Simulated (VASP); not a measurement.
All values below come from PBE GGA, VASP's PBE PAW potentials (set 64) (plane waves; VASP 6.6.1).

Input for VASP

KPOINTS:
```
Regular mesh
0
Gamma
 5 5 4
0 0 0
```

**INCAR**
```
! general
SYSTEM  = SnO
PREC    = Accurate
ENCUT   = 520   ! plane-wave cut-off (eV)
LREAL   = .False.   ! projection in real space or not
LASPH   = .True.

! electronic loop
EDIFF   = 1E-6   ! SCF stop (eV)
NELM    = 100
ALGO    = Normal   ! blocked Davidson
LMAXMIX = 4

! smearing
ISMEAR  = 0   ! Gaussian
SIGMA   = 0.05   ! width (eV)

! functional
GGA     = PE

! ions
ISIF    = 2

! output
LWAVE   = .False.
LCHARG  = .False.
```

**POSCAR**
```
SnO
1
    3.8949140000     0.0000000000     0.0000000000
    0.0000000000     3.8188920000     0.0000000000
    0.0000000000     0.0000000000     4.7291480000
Sn O
2 2
Direct
  0.5000000000   0.0000000000   0.7620000000
  0.0000000000   0.5000000000   0.2380000000
  0.5000000000   0.5000000000   0.0000000000
  0.0076060000   0.0000000000   0.0000000000
```

POTCAR, in this order: Sn_d O (PBE.64 set). Program: vasp_std.

Task: What will the output report for the number of irreducible k-points (NKPTS), number of bands (NBANDS), largest plane-wave count, number of space-group operations, FFT grid (NGX, NGY, NGZ)?

Result: 
The number of irreducible k-points (NKPTS) comes out as 33, the number of bands (NBANDS) comes out as 24 and the largest plane-wave count comes out as 1910. The number of space-group operations is 2 and the FFT grid (NGX, NGY, NGZ) comes out as 30 × 28 × 36.

The compound is SnO in a distorted litharge structure: the cell is strained so that a and b differ, and one O atom is shifted along a, which lowers the symmetry to Pm. The cell was not relaxed at this level.
